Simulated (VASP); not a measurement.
Here is the system:

```xyz
5
Lattice="3.9464 0.0000 0.0000 0.0000 3.9464 0.0000 0.0000 0.0000 3.9464" Properties=species:S:1:pos:R:3 pbc="T T T"
Na     0.0000     0.0000     0.0000
Nb     1.9732     1.9732     1.9732
O      1.9732     1.9732     0.0000
O      0.0000     1.9732     1.9732
O      1.9732     0.0000     1.9732
```

Calculation: r2SCAN meta-GGA, VASP's PBE PAW potentials (set 64) (plane waves; VASP). Run with 520 eV cut-off, 6×6×6 Γ-centred mesh, tetrahedra with Blöchl corrections, potentials Na_pv Nb_sv O.

Question: Give the energies of bands 11 to 22 at the high-symmetry points, in eV from the valence-band maximum.

Answer: 
```csv
band,Γ,X,M,R
11,-2.58,-5.49,-5.79,-5.78
12,-2.58,-2.90,-5.10,-5.78
13,-2.58,-2.90,-4.92,-4.75
14,-1.15,-2.53,-2.87,-4.75
15,-1.15,-2.14,-2.87,-4.75
16,-1.15,-2.14,-1.92,-4.61
17,-0.81,-1.52,-1.92,0.00
18,-0.81,-0.89,-1.51,0.00
19,-0.81,-0.89,-0.02,0.00
20,2.07,2.15,4.82,6.03
21,2.07,4.79,4.82,6.03
22,2.07,4.79,6.00,6.03
```

The gap is indirect, 2.07 eV, from the valence maximum at R to the conduction minimum at Γ.

The structure comes from a computed database's NaNbO3 entry (Pm-3m); how it stands against other phases isn't given here. It was relaxed first.
